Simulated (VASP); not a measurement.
# Sr3Li (Fm-3m) in VASP: a series of runs

Sr3Li is run at these levels: PBEsol; tasks: single point.

Everything below comes from runs of VASP 6.6.1. Logs are shortened: lines on timing, memory, paths and dates and some standing lists are left out, and cuts for length are marked.

## Step 1: The cell of the first run

Symmetry: Fm-3m, No. 225, cubic system. Conventional cell: a = 8.929 Å, b = 8.929 Å, c = 8.929 Å, α = 90.00°, β = 90.00°, γ = 90.00°. Li (site symmetry m-3m) has 14 Sr at 3.87 to 4.46 Å within 5.1 Å. Within 5.1 Å of Sr (site symmetry m-3m) lie 8 Sr at 3.87 Å and 6 Li at 4.46 Å. Within 5.1 Å of Sr (site symmetry -43m) lie 4 Li at 3.87 Å and 10 Sr at 3.87 to 4.46 Å.

## Step 2: Single point, PBEsol

File INCAR:

```
  PREC = Accurate
  ENCUT = 520
  EDIFF = 1E-7
  ISMEAR = 0
  SIGMA = 0.1
  LREAL = F
  LASPH = T
  NELM = 80
  ALGO = Normal
  ISIF = 2
  LWAVE = F
  LCHARG = T
  GGA = PS
  LELF = T
  LVHAR = T
  NBANDS = 24
```

File KPOINTS:

```
Automatic mesh
0
Gamma
  5 5 5
```

File POSCAR:

```
Sr3Li
1.0
    0.0000000000      4.4644897769      4.4644897769
    4.4644897769      0.0000000000      4.4644897769
    4.4644897769      4.4644897769      0.0000000000
Li Sr
1 3
Direct
    0.0000000000      0.0000000000      0.0000000000
    0.5000000000      0.5000000000      0.5000000000
    0.2500000000      0.2500000000      0.2500000000
    0.7500000000      0.7500000000      0.7500000000
```

Potentials or basis: VASP PAW PBE potentials, release 64 (Li_sv, Sr_sv).

Command:

```
$ cat potpaw_PBE.64/Li_sv/POTCAR potpaw_PBE.64/Sr_sv/POTCAR > POTCAR
$ mpirun -np 1 vasp_std > vasp.out
```

OUTCAR:

```text
PREC = Accurate
   ENCUT = 520
   EDIFF = 1E-7
   ISMEAR = 0
   LREAL = F
   LASPH = T
   NELM = 80
   ISIF = 2
   GGA = PS

 ion  position               nearest neighbor table
   1  0.000  0.000  0.000-   3 3.87   4 3.87   4 3.87   4 3.87   4 3.87   3 3.87   3 3.87   3 3.87

   2  0.500  0.500  0.500-   3 3.87   4 3.87   3 3.87   3 3.87   3 3.87   4 3.87   4 3.87   4 3.87

   3  0.250  0.250  0.250-   1 3.87   2 3.87   1 3.87   1 3.87   1 3.87   2 3.87   2 3.87   2 3.87
                             4 4.46   4 4.46   4 4.46   4 4.46   4 4.46   4 4.46
   4  0.750  0.750  0.750-   1 3.87   2 3.87   2 3.87   2 3.87   2 3.87   1 3.87   1 3.87   1 3.87
                             3 4.46   3 4.46   3 4.46   3 4.46   3 4.46   3 4.46

  LATTYP: Found a face centered cubic cell.
 ALAT       =     8.9289795538

  Lattice vectors:

 A1 = (   0.0000000000,   4.4644897769,   4.4644897769)
 A2 = (   4.4644897769,   0.0000000000,   4.4644897769)
 A3 = (   4.4644897769,   4.4644897769,   0.0000000000)

Analysis of symmetry for initial positions (statically):
=====================================================================
 Subroutine PRICEL returns:
 Original cell was already a primitive cell.

 Routine SETGRP: Setting up the symmetry group for a
 face centered cubic supercell.

 Subroutine GETGRP returns: Found 48 space group operations
 (whereof 48 operations were pure point group operations)
 out of a pool of 48 trial point group operations.

The static configuration has the point symmetry O_h .

Analysis of symmetry for dynamics (positions and initial velocities):
=====================================================================
 Subroutine PRICEL returns:
 Original cell was already a primitive cell.

 Routine SETGRP: Setting up the symmetry group for a
 face centered cubic supercell.

 Subroutine GETGRP returns: Found 48 space group operations
 (whereof 48 operations were pure point group operations)
 out of a pool of 48 trial point group operations.

The dynamic configuration has the point symmetry O_h .

 Subroutine INISYM returns: Found 48 space group operations
 (whereof 48 operations are pure point group operations),
 and found     1 'primitive' translations

----------------------------------------------------------------------------------------

                                     Primitive cell

[... 77 lines left out ...]
   ENCUT  =  520.0 eV  38.22 Ry    6.18 a.u.  11.74 11.74 11.74*2*pi/ulx,y,z
   NELM   =     80;   NELMIN=  2; NELMDL= -5     # of ELM steps
   EDIFF  = 0.1E-06   stopping-criterion for ELM
   LREAL  =      F    real-space projection
   EDIFFG = 0.1E-05   stopping-criterion for IOM
   NSW    =      0    number of steps for IOM
   IBRION =     -1    ionic relax: 0-MD 1-quasi-New 2-CG
   NFREE  =      0    steps in history (QN), initial steepest desc. (CG)
   ISIF   =      2    stress and relaxation
   ISYM   =      2    0-nonsym 1-usesym 2-fastsym
   POTIM  = 0.5000    time-step for ionic-motion
   TEBEG  =    0.0;   TEEND  =   0.0 temperature during run
   PSTRESS=    0.0 pullay stress
   NELECT =      33.0000    total number of electrons
   NUPDOWN=      -1.0000    fix difference up-down
   EMIN   =  10.00;   EMAX   =-10.00  energy-range for DOS
   EFERMI =   0.00;   METHOD = LEGACY
   ISMEAR =     0;   SIGMA  =   0.10  broadening in eV -4-tet -1-fermi 0-gaus
   EFERMI_NEDOS =   21; number of points for ismear=-14 and -15
   IALGO  =     38    algorithm
   IMIX   =      4    mixing-type and parameters
     AMIX     =   0.40;   BMIX     =  1.00
     AMIX_MAG =   1.60;   BMIX_MAG =  1.00
  volume/ion in A,a.u.               =      44.49       300.25
  Fermi-wavevector in a.u.,A,eV,Ry     =   0.933536  1.764127 11.857329  0.871489
  Thomas-Fermi vector in A             =   2.060247
   LORBIT       =      0    0 simple, 1 ext, 2 COOP (PROOUT), +10 PAW based schemes
   GGA     = PS    functional components
   LHFCALC =     F    Hartree Fock is set to
   AEXX    =    0.0000 exact exchange contribution
   IVDW    =     0    specifies the selected vdW correction
   LEPSILON=     F    determine dielectric tensor
   LRPA    =     F    only Hartree local field effects (RPA)
 non-spin polarized calculation
 Gauss-broadening in eV      SIGMA  =   0.10
  energy-cutoff  :      520.00
  volume of cell :      177.97
 maximum number of plane-waves:      4813
   NGX = 23   NGY = 23   NGZ = 23

 number of electron      33.0000012 magnetization

 Free energy of the ion-electron system (eV)
  ---------------------------------------------------
  ext. energy  EPLUGINS =         0.00000000
  ---------------------------------------------------
  free energy    TOTEN  =        -7.07971022 eV

  energy without entropy =       -7.03624314  energy(sigma->0) =       -7.05797668

 E-fermi :   1.4951     XC(G=0):  -7.5034

 val. band max:        1.4817490948   @ k =  -0.2000   0.2000   0.0000
 cond. band min:       1.5038115973   @ k =  -0.4000   0.2000   0.0000
 fundamental gap:      0.0220625025
 Fermi energy:         1.4950515234

 k-point     1 :       0.0000    0.0000    0.0000
  band No.  band energies     occupation
      1     -44.7172      2.00000
      2     -34.9453      2.00000
      3     -34.8833      2.00000
      4     -34.8798      2.00000
      5     -17.0328      2.00000
      6     -17.0328      2.00000
[... 259 lines left out ...]
     23       3.4895      0.00000
     24       3.7714      0.00000

------------------------ aborting loop because EDIFF is reached ----------------------------------------

  FORCE on cell =-STRESS in cart. coord.  units (eV):
  Direction    XX          YY          ZZ          XY          YZ          ZX
  --------------------------------------------------------------------------------------
  -------------------------------------------------------------------------------------
  Total        0.3067053      0.3067053      0.3067053     -0.0000000      0.0000000     -0.0000000
  in kB        2.7611267      2.7611267      2.7611267     -0.0000000      0.0000000     -0.0000000
  external PRESSURE =       2.7611267 kB  Pullay stress =       0.0000000 kB

 VOLUME and BASIS-vectors are now :
 -----------------------------------------------------------------------------
  energy-cutoff  :      520.00
  volume of cell :      177.97
      direct lattice vectors                 reciprocal lattice vectors
     0.000000000  4.464489777  4.464489777    -0.111994881  0.111994881  0.111994881
     4.464489777  0.000000000  4.464489777     0.111994881 -0.111994881  0.111994881
     4.464489777  4.464489777  0.000000000     0.111994881  0.111994881 -0.111994881

 POSITION                                       TOTAL-FORCE (eV/Angst)
 -----------------------------------------------------------------------------------
      0.00000      0.00000      0.00000        -0.000000      0.000000      0.000000
      4.46449      4.46449      4.46449        -0.000000      0.000000      0.000000
      2.23224      2.23224      2.23224        -0.000000     -0.000000     -0.000000
      6.69673      6.69673      6.69673         0.000000      0.000000      0.000000
 -----------------------------------------------------------------------------------
    total drift:                               -0.000000     -0.000000     -0.000000

  FREE ENERGIE OF THE ION-ELECTRON SYSTEM (eV)
  ---------------------------------------------------
  free  energy   TOTEN  =        -7.0797102203 eV

  energy  without entropy=       -7.0362431363  energy(sigma->0) =       -7.05797668
```

stdout:

```text
POSCAR found type information on POSCAR LiSr
 POSCAR found :  2 types and       4 ions
 scaLAPACK will be used
 -----------------------------------------------------------------------------
|                                                                             |
|                                                                             |
|     You enforced a specific xc type in the INCAR file but a different       |
|     I HOPE YOU KNOW WHAT YOU ARE DOING!                                     |
|                                                                             |
 -----------------------------------------------------------------------------

 LDA part: xc-table for (Slater+PW92), standard interpolation
 POSCAR, INCAR and KPOINTS ok, starting setup
 FFT: planning ... GRIDC
 FFT: planning ... GRID_SOFT
 FFT: planning ... GRID
 WAVECAR not read
 entering main loop
```

Run time: 29 s. Hardware: 1 thread of Intel Xeon 6975P-C (Granite Rapids), shared host; peak memory 0.31 GiB.

Results:

```
Free energy            : -7.0797 eV
Band gap on the k mesh : zero (an odd number of electrons rules out a gap without spin polarisation)
```

Caveat: the cutoff is under 1.25 times the usual one of these potentials, so pressure, stress and relaxed cells hold a basis-set (Pulay) error; the PAW data sets were made with another functional, which shifts forces and pressure a little.

(Continued in part 2 of 3.)
